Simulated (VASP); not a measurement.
OSZICAR of a VASP run on Tb (hcp):

**OSZICAR**
```
       N       E                     dE             d eps       ncg     rms          rms(c)
DAV:   1     0.404714554062E+02    0.40471E+02   -0.85784E+03  3224   0.116E+03
DAV:   2    -0.701225213862E+01   -0.47484E+02   -0.46418E+02  3424   0.247E+02
DAV:   3    -0.905916475368E+01   -0.20469E+01   -0.18821E+01  4389   0.303E+01
DAV:   4    -0.910697266635E+01   -0.47808E-01   -0.47496E-01  3697   0.459E+00
DAV:   5    -0.910820998258E+01   -0.12373E-02   -0.12364E-02  4649   0.603E-01    0.237E+01
DAV:   6    -0.910880847304E+01   -0.59849E-03   -0.22437E-02  3748   0.126E+00    0.142E+01
DAV:   7    -0.911713294905E+01   -0.83245E-02   -0.41401E-02  3795   0.173E+00    0.219E-01
DAV:   8    -0.911681200641E+01    0.32094E-03   -0.22624E-03  3699   0.386E-01    0.611E-02
DAV:   9    -0.911681930599E+01   -0.72996E-05   -0.21818E-04  3979   0.116E-01    0.338E-02
DAV:  10    -0.911681281783E+01    0.64882E-05   -0.30934E-05  3689   0.411E-02    0.383E-02
DAV:  11    -0.911681406227E+01   -0.12444E-05   -0.41080E-06  3599   0.155E-02    0.138E-03
DAV:  12    -0.911681430425E+01   -0.24198E-06   -0.31346E-07  3766   0.460E-03    0.428E-03
DAV:  13    -0.911681414290E+01    0.16135E-06   -0.50527E-08  1942   0.178E-03    0.659E-04
DAV:  14    -0.911681412539E+01    0.17516E-07   -0.10774E-08  1902   0.976E-04
   1 F= -.91168141E+01 E0= -.91173595E+01  d E =0.163601E-02
```

Q: Which electronic solver shows in the log?

A: It is blocked Davidson (ALGO = Normal, or the opening steps of other solvers). The INCAR had ALGO = Normal.

Q: Can the final energy be trusted as converged?

A: The calculation finished and met its thresholds. It stopped with EDIFF = 1E-7, NELM = 100 (PBE GGA, plane waves, VASP's PBE PAW potentials (set 64)). The 4f electrons are frozen in the core of the lanthanide potential, so the 4f levels and their magnetism are missing.

The compound is Tb in the hcp structure. This cell was strained on purpose, by -1% along one in-plane axis.
